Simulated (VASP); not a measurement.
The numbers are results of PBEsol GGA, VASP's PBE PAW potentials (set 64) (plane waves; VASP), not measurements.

VASP ran on this input.

**KPOINTS**
```
Automatic mesh
0
Gamma
7 7 10
0 0 0
```

**INCAR**
```
# general
SYSTEM   =  IrO2
PREC     =  Accurate
ENCUT    =  620   # plane-wave cut-off (eV)
LREAL    =  .FALSE.   # projection in real space or not
LASPH    =  .TRUE.

# electronic loop
EDIFF    =  1E-6   # SCF stop (eV)
NELM     =  100   # most electronic steps
ALGO     =  Normal   # blocked Davidson
LMAXMIX  =  6   # l cut-off of mixed one-centre charges

# smearing
ISMEAR   =  1
SIGMA    =  0.1   # width (eV)

# functional
GGA      =  PS   # PBEsol

# ions
IBRION   =  2
NSW      =  40   # most ionic steps
ISIF     =  3   # ions, shape and volume
EDIFFG   =  -0.02
PSTRESS  =  200   # kbar

# output
LWAVE    =  .FALSE.
LCHARG   =  .FALSE.
```

**POSCAR**
```
IrO2
1
    4.3739741505    -0.0000000000     0.0000000000
    0.0000000000     4.3739741505     0.0000000000
    0.0000000000     0.0000000000     3.1329562852
Ir O
2 4
Direct
  0.0000000000   1.0000000000   1.0000000000
  0.5000000000   0.5000000000   0.5000000000
  0.3097168413   0.3097168413   0.0000000000
  0.8097168413   0.1902831587   0.5000000000
  0.1902831587   0.8097168413   0.5000000000
  0.6902831587   0.6902831587   0.0000000000
```

POTCAR, in this order: Ir O (PBE.64 set). Program: vasp_std.

Output

File OUTCAR:
```
 ion  position               nearest neighbor table
   1  0.000  0.000  0.000-   3 1.92   6 1.92   5 1.96   4 1.96   4 1.96   5 1.96
   2  0.500  0.500  0.500-   4 1.92   5 1.92   3 1.96   6 1.96   3 1.96   6 1.96
   3  0.310  0.310  0.000-   1 1.92   2 1.96   2 1.96
   4  0.810  0.190  0.500-   2 1.92   1 1.96   1 1.96
   5  0.190  0.810  0.500-   2 1.92   1 1.96   1 1.96
   6  0.690  0.690  0.000-   1 1.92   2 1.96   2 1.96
  LATTYP: Found a simple tetragonal cell.
 ALAT       =     4.3739741505
 C/A-ratio  =     0.7162722452
 Subroutine PRICEL returns:
 Original cell was already a primitive cell.
 Subroutine GETGRP returns: Found 16 space group operations
The static configuration has the point symmetry D_2h.
 The point group associated with its full space group is D_4h.
The dynamic configuration has the point symmetry D_2h.
 Subroutine INISYM returns: Found 16 space group operations
 Subroutine IBZKPT returns following result:
 Found     60 irreducible k-points:

 Following reciprocal coordinates:
            Coordinates               Weight
  0.000000  0.000000  0.000000      1.000000
  0.142857  0.000000  0.000000      4.000000
  0.285714  0.000000  0.000000      4.000000
...
```

**OSZICAR**
```
       N       E                     dE             d eps       ncg     rms          rms(c)
DAV:   1     0.543082242246E+03    0.54308E+03   -0.24175E+04  3000   0.195E+03
DAV:   2     0.153348911992E+02   -0.52775E+03   -0.51740E+03  3037   0.518E+02
DAV:   3    -0.501432449444E+02   -0.65478E+02   -0.64055E+02  4406   0.180E+02
DAV:   4    -0.524674612998E+02   -0.23242E+01   -0.23070E+01  3653   0.334E+01
DAV:   5    -0.525299165218E+02   -0.62455E-01   -0.62413E-01  3980   0.559E+00    0.591E+01
DAV:   6    -0.459269910831E+02    0.66029E+01   -0.42257E+01  4520   0.600E+01    0.251E+01
DAV:   7    -0.454794139879E+02    0.44758E+00   -0.46505E+00  4566   0.258E+01    0.168E+01
DAV:   8    -0.453402657636E+02    0.13915E+00   -0.42181E-01  4728   0.758E+00    0.739E-01
DAV:   9    -0.453379089406E+02    0.23568E-02   -0.28572E-02  3618   0.123E+00    0.280E-01
DAV:  10    -0.453372024834E+02    0.70646E-03   -0.40173E-03  3808   0.788E-01    0.143E-01
DAV:  11    -0.453371694234E+02    0.33060E-04   -0.94472E-04  4581   0.272E-01    0.527E-02
DAV:  12    -0.453371466231E+02    0.22800E-04   -0.12988E-04  4641   0.112E-01    0.122E-02
DAV:  13    -0.453371474493E+02   -0.82622E-06   -0.49271E-06  3389   0.194E-02
   1 F= -.37855002E+02 E0= -.37854982E+02  d E =-.378550E+02
```

**OUTCAR**
```
------------------------ aborting loop because EDIFF is reached ----------------------------------------
  FORCE on cell =-STRESS in cart. coord.  units (eV):
  Direction    XX          YY          ZZ          XY          YZ          ZX
  --------------------------------------------------------------------------------------
  Total        7.4822015      7.4822015      7.4811882      0.0000000      0.0000000      0.0000000
  in kB      200.0014865    200.0014865    199.9743996      0.0000000      0.0000000      0.0000000
  external PRESSURE =      -0.0075425 kB  Pullay stress =     200.0000000 kB
  volume of cell :       59.94
      direct lattice vectors                 reciprocal lattice vectors
     4.373974150  0.000000000  0.000000000     0.228625037  0.000000000  0.000000000
     0.000000000  4.373974150  0.000000000     0.000000000  0.228625037  0.000000000
     0.000000000  0.000000000  3.132956285     0.000000000  0.000000000  0.319187345
  FREE ENERGIE OF THE ION-ELECTRON SYSTEM (eV)
  ---------------------------------------------------
  free  energy   TOTEN  =       -45.3371474493 eV

  energy  without entropy=      -45.3370897277  energy(sigma->0) =      -45.33712821
  enthalpy is  TOTEN    =       -37.8550015493 eV   P V=        7.4821459001

 reached required accuracy - stopping structural energy minimisation
```
(Selected blocks of OUTCAR.)

The compound is IrO2 in the rutile structure. It was relaxed first under an external pressure of 20 GPa.
